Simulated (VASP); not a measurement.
# BaMg3 (Pm-3m) in VASP: further runs

BaMg3 is run at these levels: PBEsol; tasks: single point, relaxation of cell and atoms.

Everything below comes from runs of VASP 6.6.1. Logs are shortened: lines on timing, memory, paths and dates and some standing lists are left out, and cuts for length are marked.

## (1) The cell of the first run

Symmetry: Pm-3m, No. 221, cubic system. The conventional cell has a = 5.027 Å, b = 5.027 Å, c = 5.027 Å, α = 90.00°, β = 90.00°, γ = 90.00°. Within 4.7 Å of Ba (site symmetry m-3m) lie 12 Mg at 3.55 Å. Within 4.7 Å of Mg (site symmetry 4/mmm) lie 4 Ba at 3.55 Å and 8 Mg at 3.55 Å.

## (2) Single point, PBEsol

Input file INCAR:

```
PREC     = Accurate       # precision mode
ENCUT    = 520            # plane-wave cutoff, eV
EDIFF    = 1E-7           # SCF threshold, eV
ISMEAR   = 1              # smearing method
SIGMA    = 0.05           # smearing width, eV
LREAL    = False          # projectors in reciprocal space
LASPH    = True           # aspherical terms in the spheres
NELM     = 60             # most SCF steps
ALGO     = Normal         # electronic algorithm
ISIF     = 2              # what is computed and relaxed
LWAVE    = False          # write WAVECAR
LCHARG   = False          # write CHGCAR
GGA      = PS             # functional
NBANDS   = 16             # bands
```

Input file KPOINTS:

```
Automatic mesh
0
Gamma
  5 5 5
```

Input file POSCAR:

```
BaMg3
1.0
    5.0272600333      0.0000000000      0.0000000000
    0.0000000000      5.0272600333      0.0000000000
    0.0000000000      0.0000000000      5.0272600333
Ba Mg
1 3
Direct
    0.0000000000      0.0000000000      0.0000000000
    0.0000000000      0.5000000000      0.5000000000
    0.5000000000      0.0000000000      0.5000000000
    0.5000000000      0.5000000000      0.0000000000
```

Potentials or basis: VASP PAW PBE potentials, release 64 (Ba_sv, Mg).

The run is started by

```bash
> cat potpaw_PBE.64/Ba_sv/POTCAR potpaw_PBE.64/Mg/POTCAR > POTCAR
> mpirun -np 1 vasp_std > vasp.out
```

OUTCAR:

```text
PREC = Accurate
   ENCUT = 520
   EDIFF = 1E-7
   ISMEAR = 1
   LREAL = False
   LASPH = True
   NELM = 60
   ISIF = 2
   GGA = PS

 ion  position               nearest neighbor table
   1  0.000  0.000  0.000-   2 3.55   3 3.55   4 3.55   2 3.55   3 3.55   2 3.55   4 3.55   2 3.55
                             3 3.55   4 3.55   3 3.55   4 3.55
   2  0.000  0.500  0.500-   1 3.55   3 3.55   4 3.55   1 3.55   4 3.55   1 3.55   3 3.55   1 3.55
                             3 3.55   4 3.55   4 3.55   3 3.55
   3  0.500  0.000  0.500-   1 3.55   2 3.55   4 3.55   1 3.55   4 3.55   2 3.55   4 3.55   4 3.55
                             1 3.55   2 3.55   1 3.55   2 3.55
   4  0.500  0.500  0.000-   1 3.55   2 3.55   3 3.55   2 3.55   3 3.55   1 3.55   3 3.55   3 3.55
                             1 3.55   2 3.55   2 3.55   1 3.55

  LATTYP: Found a simple cubic cell.
 ALAT       =     5.0272600333

  Lattice vectors:

 A1 = (   5.0272600333,   0.0000000000,   0.0000000000)
 A2 = (   0.0000000000,   5.0272600333,   0.0000000000)
 A3 = (   0.0000000000,   0.0000000000,   5.0272600333)

Analysis of symmetry for initial positions (statically):
=====================================================================
 Subroutine PRICEL returns:
 Original cell was already a primitive cell.

 Routine SETGRP: Setting up the symmetry group for a
 simple cubic supercell.

 Subroutine GETGRP returns: Found 48 space group operations
 (whereof 48 operations were pure point group operations)
 out of a pool of 48 trial point group operations.

The static configuration has the point symmetry O_h .

Analysis of symmetry for dynamics (positions and initial velocities):
=====================================================================
 Subroutine PRICEL returns:
 Original cell was already a primitive cell.

 Routine SETGRP: Setting up the symmetry group for a
 simple cubic supercell.

 Subroutine GETGRP returns: Found 48 space group operations
 (whereof 48 operations were pure point group operations)
 out of a pool of 48 trial point group operations.

The dynamic configuration has the point symmetry O_h .

 Subroutine INISYM returns: Found 48 space group operations
 (whereof 48 operations are pure point group operations),
 and found     1 'primitive' translations

[... 83 lines left out ...]
   EDIFF  = 0.1E-06   stopping-criterion for ELM
   LREAL  =      F    real-space projection
   EDIFFG = 0.1E-05   stopping-criterion for IOM
   NSW    =      0    number of steps for IOM
   IBRION =     -1    ionic relax: 0-MD 1-quasi-New 2-CG
   NFREE  =      0    steps in history (QN), initial steepest desc. (CG)
   ISIF   =      2    stress and relaxation
   ISYM   =      2    0-nonsym 1-usesym 2-fastsym
   POTIM  = 0.5000    time-step for ionic-motion
   TEBEG  =    0.0;   TEEND  =   0.0 temperature during run
   PSTRESS=    0.0 pullay stress
   NELECT =      16.0000    total number of electrons
   NUPDOWN=      -1.0000    fix difference up-down
   EMIN   =  10.00;   EMAX   =-10.00  energy-range for DOS
   EFERMI =   0.00;   METHOD = LEGACY
   ISMEAR =     1;   SIGMA  =   0.05  broadening in eV -4-tet -1-fermi 0-gaus
   EFERMI_NEDOS =   21; number of points for ismear=-14 and -15
   IALGO  =     38    algorithm
   IMIX   =      4    mixing-type and parameters
     AMIX     =   0.40;   BMIX     =  1.00
     AMIX_MAG =   1.60;   BMIX_MAG =  1.00
  volume/ion in A,a.u.               =      31.76       214.35
  Fermi-wavevector in a.u.,A,eV,Ry     =   0.820572  1.550657  9.161330  0.673339
  Thomas-Fermi vector in A             =   1.931578
   LORBIT       =      0    0 simple, 1 ext, 2 COOP (PROOUT), +10 PAW based schemes
   GGA     = PS    functional components
   LHFCALC =     F    Hartree Fock is set to
   AEXX    =    0.0000 exact exchange contribution
   IVDW    =     0    specifies the selected vdW correction
   LEPSILON=     F    determine dielectric tensor
   LRPA    =     F    only Hartree local field effects (RPA)
 non-spin polarized calculation
 Methfessel and Paxton  Order N= 1 SIGMA  =   0.05
  energy-cutoff  :      520.00
  volume of cell :      127.06
 maximum number of plane-waves:      3446
 NGX is ok and might be reduce to    40
   NGX = 19   NGY = 19   NGZ = 19

 number of electron      15.9999999 magnetization

 Free energy of the ion-electron system (eV)
  ---------------------------------------------------
  ext. energy  EPLUGINS =         0.00000000
  ---------------------------------------------------
  free energy    TOTEN  =        -6.99178257 eV

  energy without entropy =       -6.98786317  energy(sigma->0) =       -6.99047610

 E-fermi :   2.0236     XC(G=0):  -8.2376

 val. band max:        1.9875195227   @ k =   0.4000   0.4000   0.4000
 cond. band min:       2.0238542187   @ k =   0.4000   0.2000   0.2000
 fundamental gap:      0.0363346960
 Fermi energy:         2.0235911205

 k-point     1 :       0.0000    0.0000    0.0000
  band No.  band energies     occupation
      1     -25.8045      2.00000
      2     -11.0843      2.00000
      3     -11.0843      2.00000
      4     -11.0843      2.00000
      5      -3.2414      2.00000
      6       1.0758      2.00000
[... 167 lines left out ...]
      3     -11.1674      2.00000
      4     -11.1674      2.00000
      5      -0.7499      2.00000
      6      -0.0332      2.00000
[... 8 lines left out ...]
     15       7.6102      0.00000
     16       7.6109      0.00000

------------------------ aborting loop because EDIFF is reached ----------------------------------------

  FORCE on cell =-STRESS in cart. coord.  units (eV):
  Direction    XX          YY          ZZ          XY          YZ          ZX
  --------------------------------------------------------------------------------------
  -------------------------------------------------------------------------------------
  Total        0.0225917      0.0225917      0.0225917      0.0000000      0.0000000      0.0000000
  in kB        0.2848824      0.2848824      0.2848824      0.0000000      0.0000000      0.0000000
  external PRESSURE =       0.2848824 kB  Pullay stress =       0.0000000 kB

 VOLUME and BASIS-vectors are now :
 -----------------------------------------------------------------------------
  energy-cutoff  :      520.00
  volume of cell :      127.06
      direct lattice vectors                 reciprocal lattice vectors
     5.027260033  0.000000000  0.000000000     0.198915511  0.000000000  0.000000000
     0.000000000  5.027260033  0.000000000     0.000000000  0.198915511  0.000000000
     0.000000000  0.000000000  5.027260033     0.000000000  0.000000000  0.198915511

 POSITION                                       TOTAL-FORCE (eV/Angst)
 -----------------------------------------------------------------------------------
      0.00000      0.00000      0.00000         0.000000      0.000000      0.000000
      0.00000      2.51363      2.51363         0.000000      0.000000      0.000000
      2.51363      0.00000      2.51363         0.000000      0.000000      0.000000
      2.51363      2.51363      0.00000         0.000000      0.000000      0.000000
 -----------------------------------------------------------------------------------
    total drift:                               -0.000000      0.000000      0.000000

  FREE ENERGIE OF THE ION-ELECTRON SYSTEM (eV)
  ---------------------------------------------------
  free  energy   TOTEN  =        -6.9917825677 eV

  energy  without entropy=       -6.9878631673  energy(sigma->0) =       -6.99047610
```

OSZICAR:

```text
N       E                     dE             d eps       ncg     rms          rms(c)
DAV:   1     0.668454160595E+02    0.66845E+02   -0.54724E+03   320   0.789E+02
DAV:   2    -0.174178893817E+01   -0.68587E+02   -0.63649E+02   440   0.124E+02
DAV:   3    -0.722089501459E+01   -0.54791E+01   -0.53437E+01   456   0.355E+01
DAV:   4    -0.735969411412E+01   -0.13880E+00   -0.13878E+00   400   0.605E+00
DAV:   5    -0.736603754712E+01   -0.63434E-02   -0.63433E-02   480   0.104E+00    0.397E+00
DAV:   6    -0.706357114046E+01    0.30247E+00   -0.25274E-01   384   0.198E+00    0.213E+00
DAV:   7    -0.699694768395E+01    0.66623E-01   -0.23566E-01   464   0.178E+00    0.485E-01
DAV:   8    -0.699490304953E+01    0.20446E-02   -0.44376E-02   384   0.970E-01    0.377E-01
DAV:   9    -0.699175194522E+01    0.31511E-02   -0.70697E-03   384   0.398E-01    0.456E-02
DAV:  10    -0.699179712658E+01   -0.45181E-04   -0.56947E-04   424   0.110E-01    0.405E-02
DAV:  11    -0.699178336577E+01    0.13761E-04   -0.29596E-05   376   0.284E-02    0.752E-03
DAV:  12    -0.699178258254E+01    0.78323E-06   -0.33164E-06   448   0.963E-03    0.165E-03
DAV:  13    -0.699178288302E+01   -0.30048E-06   -0.17519E-06   376   0.542E-03    0.246E-03
DAV:  14    -0.699178254615E+01    0.33687E-06   -0.86133E-07   392   0.391E-03    0.610E-04
DAV:  15    -0.699178256771E+01   -0.21559E-07   -0.41987E-08   248   0.867E-04
   1 F= -.69917826E+01 E0= -.69904761E+01  d E =-.391940E-02
```

Wall time 13 s (1 thread of Intel Xeon 6975P-C (Granite Rapids), shared host); peak memory 0.24 GiB.

What came out:

* Free energy: -6.9918 eV
* Pressure: 0.0 GPa
* Band gap on the k mesh: zero (bands 8 and 9 overlap by 0.71 eV)

Levels at points of the mesh, in eV from the Fermi level:
```
           k point  band 4  band 5  band 6  band 7  band 8  band 9  band 10  band 11  band 12  band 13
(0.00, 0.00, 0.00)  -13.11   -5.26   -0.95   -0.95    0.67    0.67     0.67     2.44     2.44     2.44
```

Caveat: the PAW data sets were made with another functional, which shifts forces and pressure a little; spin-orbit coupling is left out, which moves the levels of the heavy elements.

## (3) Single point, PBEsol

This run uses another cell than the first one, of 32.40 Å³/atom.

Input file INCAR:

```
SYSTEM = BaMg3
ALGO = Normal ; EDIFF = 1E-6
ENCUT = 520 ; GGA = PS
ISIF = 2 ; ISMEAR = 1
LASPH = .TRUE. ; LCHARG = .FALSE.
LREAL = .FALSE. ; LWAVE = .FALSE.
NBANDS = 16 ; NELM = 100
PREC = Accurate ; SIGMA = 0.05
```

Input file KPOINTS:

```
k-points
0
G
  5 5 5
  0 0 0
```

Input file POSCAR:

```
BaMg3
1.0
    5.0605541164      0.0000000000      0.0000000000
    0.0000000000      5.0605541164      0.0000000000
    0.0000000000      0.0000000000      5.0605541164
Ba Mg
1 3
Direct
    0.0000000000      0.0000000000      0.0000000000
    0.0000000000      0.5000000000      0.5000000000
    0.5000000000      0.0000000000      0.5000000000
    0.5000000000      0.5000000000      0.0000000000
```

Potentials or basis: VASP PAW PBE potentials, release 64 (Ba_sv, Mg).

The run is started by

```bash
> cat potpaw_PBE.64/Ba_sv/POTCAR potpaw_PBE.64/Mg/POTCAR > POTCAR
> mpirun -np 1 vasp_std > vasp.out
```

It took 11 s on 1 thread of Intel Xeon 6975P-C (Granite Rapids), shared host; peak memory 0.24 GiB.

The run converged. Its results:

```yaml
Free_energy: -6.9888 eV
Pressure: -0.4 GPa
Band_gap_on_the_k_mesh: zero (bands 8 and 9 overlap by 0.70 eV)
```

Levels at points of the mesh, in eV from the Fermi level:
| k point | band 4 | band 5 | band 6 | band 7 | band 8 | band 9 | band 10 | band 11 | band 12 | band 13 |
| --- | --- | --- | --- | --- | --- | --- | --- | --- | --- | --- |
| (0.00, 0.00, 0.00) | -13.14 | -5.21 | -0.93 | -0.93 | 0.66 | 0.66 | 0.66 | 2.43 | 2.43 | 2.43 |

Caveat: the PAW data sets were made with another functional, which shifts forces and pressure a little; spin-orbit coupling is left out, which moves the levels of the heavy elements.

## (4) Relaxation of cell and atoms, PBEsol

Input file INCAR:

```
SYSTEM = BaMg3
ALGO = Normal ; EDIFF = 1E-6
EDIFFG = -0.01 ; ENCUT = 600
GGA = PS ; IBRION = 2
ISIF = 3 ; ISMEAR = 1
LASPH = .True. ; LCHARG = .False.
LREAL = .False. ; LWAVE = .False.
NELM = 80 ; NSW = 60
PREC = Accurate ; SIGMA = 0.05
```

Input file KPOINTS:

```
k-points
0
Gamma
  5 5 5
  0 0 0
```

Input file POSCAR:

```
BaMg3
1.0
    5.0272600333      0.0000000000      0.0000000000
    0.0000000000      5.0272600333      0.0000000000
    0.0000000000      0.0000000000      5.0272600333
Ba Mg
1 3
Direct
    0.0000000000      0.0000000000      0.0000000000
    0.0000000000      0.5000000000      0.5000000000
    0.5000000000      0.0000000000      0.5000000000
    0.5000000000      0.5000000000      0.0000000000
```

The run is started by

```bash
> cat potpaw_PBE.64/Ba_sv/POTCAR potpaw_PBE.64/Mg/POTCAR > POTCAR
> mpirun -np 1 vasp_std > vasp.out
```

Run time: 8.8 s. Hardware: 1 thread of Intel Xeon 6975P-C (Granite Rapids), shared host; peak memory 0.24 GiB.

Results (log left out):

| Property | Result |
| --- | --- |
| Free energy | -6.9919 eV |
| Pressure after relaxing | 0.0 GPa |
| Band gap on the k mesh | zero (bands 8 and 9 overlap by 0.71 eV) |

Final structure:
```yaml
crystal:
  lattice:
    - [5.02726, 0.00000, 0.00000]
    - [0.00000, 5.02726, 0.00000]
    - [0.00000, 0.00000, 5.02726]
  atoms:
    - { symbol: Ba, position: [0.00000, 0.00000, 0.00000] }
    - { symbol: Mg, position: [0.00000, 0.50000, 0.50000] }
    - { symbol: Mg, position: [0.50000, 0.00000, 0.50000] }
    - { symbol: Mg, position: [0.50000, 0.50000, 0.00000] }
```

Levels at points of the mesh, in eV from the Fermi level:
```
           k point  band 6  band 7  band 8  band 9  band 10  band 11
(0.00, 0.00, 0.00)   -0.95   -0.95    0.67    0.67     0.67     2.44
```

Caveat: the relaxation stopped at its first step, so nothing moved; the PAW data sets were made with another functional, which shifts forces and pressure a little; spin-orbit coupling is left out, which moves the levels of the heavy elements.

(Part 1 of 2 ends here.)
